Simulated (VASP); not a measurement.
OSZICAR of a VASP run on KI (rock salt):

File OSZICAR:
```
       N       E                     dE             d eps       ncg     rms          rms(c)
DAV:   1     0.103809608787E+03    0.10381E+03   -0.72285E+03   696   0.120E+03
DAV:   2     0.318305344238E+00   -0.10349E+03   -0.94313E+02   808   0.292E+02
DAV:   3    -0.487350657560E+01   -0.51918E+01   -0.51612E+01   920   0.561E+01
DAV:   4    -0.509983061215E+01   -0.22632E+00   -0.22606E+00  1160   0.120E+01
DAV:   5    -0.510256782867E+01   -0.27372E-02   -0.27368E-02   940   0.116E+00    0.113E+01
DAV:   6    -0.503222671189E+01    0.70341E-01   -0.81825E-02   856   0.205E+00    0.727E+00
DAV:   7    -0.502103667147E+01    0.11190E-01   -0.11332E-01   876   0.225E+00    0.508E-01
DAV:   8    -0.501809204763E+01    0.29446E-02   -0.21227E-02   868   0.134E+00    0.118E-01
DAV:   9    -0.501816700997E+01   -0.74962E-04   -0.93629E-04   900   0.242E-01    0.759E-02
DAV:  10    -0.501816867365E+01   -0.16637E-05   -0.83766E-05   940   0.956E-02    0.632E-02
DAV:  11    -0.501816417825E+01    0.44954E-05   -0.26383E-05   884   0.541E-02    0.962E-03
DAV:  12    -0.501816430074E+01   -0.12249E-06   -0.24019E-06   892   0.128E-02
   1 F= 0.46474510E+01 E0= 0.46474510E+01  d E =0.464745E+01
       N       E                     dE             d eps       ncg     rms          rms(c)
DAV:   1    -0.766030184401E+01   -0.26421E+01   -0.12822E+02   872   0.138E+02    0.255E+01
DAV:   2    -0.361086974342E+01    0.40494E+01   -0.80637E+00   788   0.372E+01    0.617E+00
DAV:   3    -0.259419278392E+01    0.10167E+01   -0.36677E+00  1240   0.181E+01    0.385E+00
DAV:   4    -0.259240139201E+01    0.17914E-02   -0.13802E-01  1096   0.227E+00    0.260E+00
DAV:   5    -0.261556091876E+01   -0.23160E-01   -0.78677E-02  1104   0.180E+00    0.709E-01
DAV:   6    -0.261780191030E+01   -0.22410E-02   -0.31241E-03   988   0.486E-01    0.165E-01
DAV:   7    -0.261797165921E+01   -0.16975E-03   -0.15859E-03  1212   0.338E-01    0.868E-02
DAV:   8    -0.261795641891E+01    0.15240E-04   -0.27218E-05   868   0.431E-02    0.568E-02
DAV:   9    -0.261795003870E+01    0.63802E-05   -0.37354E-05  1224   0.652E-02    0.312E-03
DAV:  10    -0.261794995466E+01    0.84036E-07   -0.77686E-07   680   0.974E-03
   2 F= 0.49563734E+01 E0= 0.49563734E+01  d E =0.308922E+00
       N       E                     dE             d eps       ncg     rms          rms(c)
DAV:   1    -0.602127299282E+01   -0.34033E+01   -0.45809E+01   784   0.840E+01    0.105E+01
DAV:   2    -0.487102955013E+01    0.11502E+01   -0.42499E+00  1052   0.207E+01    0.718E+00
DAV:   3    -0.443407043276E+01    0.43696E+00   -0.67820E-01  1288   0.804E+00    0.648E+00
DAV:   4    -0.436742316332E+01    0.66647E-01   -0.16028E-01  1196   0.264E+00    0.281E+00
DAV:   5    -0.435821493652E+01    0.92082E-02   -0.96198E-02  1204   0.218E+00    0.349E-01
DAV:   6    -0.435877101425E+01   -0.55608E-03   -0.14590E-03   868   0.319E-01    0.138E-01
DAV:   7    -0.435887754480E+01   -0.10653E-03   -0.26796E-04  1120   0.763E-02    0.349E-02
DAV:   8    -0.435887057897E+01    0.69658E-05   -0.15509E-05  1052   0.452E-02    0.306E-02
DAV:   9    -0.435886917776E+01    0.14012E-05   -0.56184E-06  1048   0.177E-02    0.576E-03
DAV:  10    -0.435886919431E+01   -0.16553E-07   -0.11092E-07   544   0.268E-03
   3 F= 0.44965406E+01 E0= 0.44965406E+01  d E =-.150910E+00
       N       E                     dE             d eps       ncg     rms          rms(c)
DAV:   1    -0.432766156255E+01    0.31208E-01   -0.27359E-02   848   0.203E+00    0.200E-01
DAV:   2    -0.432687983793E+01    0.78172E-03   -0.22097E-03   884   0.540E-01    0.123E-01
DAV:   3    -0.432660793244E+01    0.27191E-03   -0.94145E-04  1224   0.306E-01    0.978E-02
DAV:   4    -0.432661930292E+01   -0.11370E-04   -0.35032E-05   880   0.809E-02    0.309E-02
DAV:   5    -0.432661757365E+01    0.17293E-05   -0.31249E-05  1180   0.401E-02    0.881E-03
DAV:   6    -0.432661797910E+01   -0.40544E-06   -0.42640E-07   608   0.639E-03
   4 F= 0.44962212E+01 E0= 0.44962212E+01  d E =-.151230E+00
```

Question: Which electronic solver shows in the log?

Answer: It is blocked Davidson (ALGO = Normal, or the opening steps of other solvers). The INCAR had ALGO = Normal.

Question: Can the final energy be trusted as converged?

Answer: The calculation finished and met its thresholds. It stopped with EDIFF = 1E-6, NELM = 100, NSW = 40 and EDIFFG = -0.02 after 4 ionic steps (LDA (Ceperley-Alder, Perdew-Zunger), plane waves, VASP's LDA PAW potentials (set 64)). Energy and stress use the plane-wave basis of the starting cell.

The compound is KI in the rock salt structure. This run relaxes it under an external pressure of 30 GPa, where the rock salt cell is hypothetical: real KI changes to the caesium chloride structure at far lower pressure. Symmetry was kept, so distortions that lower it aren't found.
